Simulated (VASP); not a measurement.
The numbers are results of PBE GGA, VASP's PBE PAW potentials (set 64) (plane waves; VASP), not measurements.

A VASP calculation is set up with these files.

### INCAR
```
ALGO = Normal
EDIFF = 1E-6
EDIFFG = -0.02
ENCUT = 620
GGA = PE
IBRION = 2
ISIF = 3
ISMEAR = 0
LASPH = .TRUE.
LCHARG = .FALSE.
LMAXMIX = 4
LREAL = .FALSE.
LWAVE = .FALSE.
NELM = 100
NSW = 40
PREC = Accurate
PSTRESS = 450
SIGMA = 0.05
SYSTEM = ZnO
```

**POSCAR**
```
ZnO
1
    1.5293874314    -2.6489772406     0.0000000000
    1.5293874314     2.6489772406    -0.0000000000
    0.0000000000     0.0000000000     4.9328889368
Zn O
2 2
Direct
  0.6666670000   0.3333330000   0.5014300354
  0.3333330000   0.6666670000   0.0014300354
  0.6666670000   0.3333330000   0.8805699646
  0.3333330000   0.6666670000   0.3805699646
```

### KPOINTS
```
Automatic mesh
0
Gamma
8 8 5
0 0 0
```

POTCAR, in this order: Zn O (PBE.64 set). Program: vasp_std.

Output of the run:

**OUTCAR**
```
 ion  position               nearest neighbor table
   1  0.667  0.333  0.501-   4 1.86   4 1.86   4 1.86   3 1.87   2 3.03   2 3.03   2 3.03   2 3.03
                             2 3.03   2 3.03
   2  0.333  0.667  0.001-   3 1.86   3 1.86   3 1.86   4 1.87   1 3.03   1 3.03   1 3.03   1 3.03
                             1 3.03   1 3.03
   3  0.667  0.333  0.881-   2 1.86   2 1.86   2 1.86   1 1.87
   4  0.333  0.667  0.381-   1 1.86   1 1.86   1 1.86   2 1.87
  LATTYP: Found a hexagonal cell.
 ALAT       =     3.0587753001
 C/A-ratio  =     1.6127006572
 Subroutine PRICEL returns:
 Original cell was already a primitive cell.
 Subroutine GETGRP returns: Found 12 space group operations
The static configuration has the point symmetry C_3v.
 The point group associated with its full space group is C_6v.
The dynamic configuration has the point symmetry C_3v.
 Subroutine INISYM returns: Found 12 space group operations
 Subroutine IBZKPT returns following result:
 Found     30 irreducible k-points:

 Following reciprocal coordinates:
            Coordinates               Weight
  0.000000  0.000000  0.000000      1.000000
  0.125000  0.000000  0.000000      6.000000
  0.250000  0.000000  0.000000      6.000000
...
```

File OSZICAR:
```
       N       E                     dE             d eps       ncg     rms          rms(c)
DAV:   1     0.320491843500E+03    0.32049E+03   -0.21225E+04  1328   0.286E+03
DAV:   2     0.121802843306E+02   -0.30831E+03   -0.29697E+03  1410   0.499E+02
DAV:   3    -0.194976973894E+02   -0.31678E+02   -0.31476E+02  1554   0.167E+02
DAV:   4    -0.201000599343E+02   -0.60236E+00   -0.60183E+00  1440   0.240E+01
DAV:   5    -0.201044115216E+02   -0.43516E-02   -0.43514E-02  1560   0.197E+00    0.206E+01
DAV:   6    -0.165693117667E+02    0.35351E+01   -0.10824E+01  2182   0.689E+01    0.133E+01
DAV:   7    -0.167683263329E+02   -0.19901E+00   -0.28850E+00  1320   0.188E+01    0.726E+00
DAV:   8    -0.167786413834E+02   -0.10315E-01   -0.57057E-01  1992   0.854E+00    0.162E+00
DAV:   9    -0.167338239088E+02    0.44817E-01   -0.14299E-01  2214   0.741E+00    0.252E-01
DAV:  10    -0.167368311248E+02   -0.30072E-02   -0.39927E-02  1340   0.160E+00    0.184E-01
DAV:  11    -0.167365160665E+02    0.31506E-03   -0.17227E-03  1960   0.819E-01    0.543E-02
DAV:  12    -0.167365633731E+02   -0.47307E-04   -0.33657E-04  1546   0.311E-01    0.259E-02
DAV:  13    -0.167365606719E+02    0.27012E-05   -0.28590E-05  1878   0.143E-01    0.858E-03
DAV:  14    -0.167365609769E+02   -0.30507E-06   -0.93431E-06  1440   0.257E-02
   1 F= -.55104583E+01 E0= -.55104583E+01  d E =-.551046E+01
```

**OUTCAR**
```
------------------------ aborting loop because EDIFF is reached ----------------------------------------
  FORCE on cell =-STRESS in cart. coord.  units (eV):
  Direction    XX          YY          ZZ          XY          YZ          ZX
  --------------------------------------------------------------------------------------
  Total       11.1958969     11.1959011     11.1886985      0.0000000      0.0000000      0.0000000
  in kB      448.7891972    448.7893683    448.5006508      0.0000000      0.0000000      0.0000000
  external PRESSURE =      -1.3069279 kB  Pullay stress =     450.0000000 kB
  volume of cell :       39.97
      direct lattice vectors                 reciprocal lattice vectors
     1.529387431 -2.648977241  0.000000000     0.326928278 -0.188752094  0.000000000
     1.529387431  2.648977241  0.000000000     0.326928278  0.188752094  0.000000000
     0.000000000  0.000000000  4.932888937     0.000000000  0.000000000  0.202720964
  FREE ENERGIE OF THE ION-ELECTRON SYSTEM (eV)
  ---------------------------------------------------
  free  energy   TOTEN  =       -16.7365609769 eV

  energy  without entropy=      -16.7365609769  energy(sigma->0) =      -16.73656098
  enthalpy is  TOTEN    =        -5.5104583456 eV   P V=       11.2261026313

 reached required accuracy - stopping structural energy minimisation
```
(Selected blocks of OUTCAR.)

The compound is ZnO, kept in the wurtzite structure, which is not the stable phase at this pressure: ZnO turns to rocksalt well below it. It was relaxed first under an external pressure of 45 GPa.
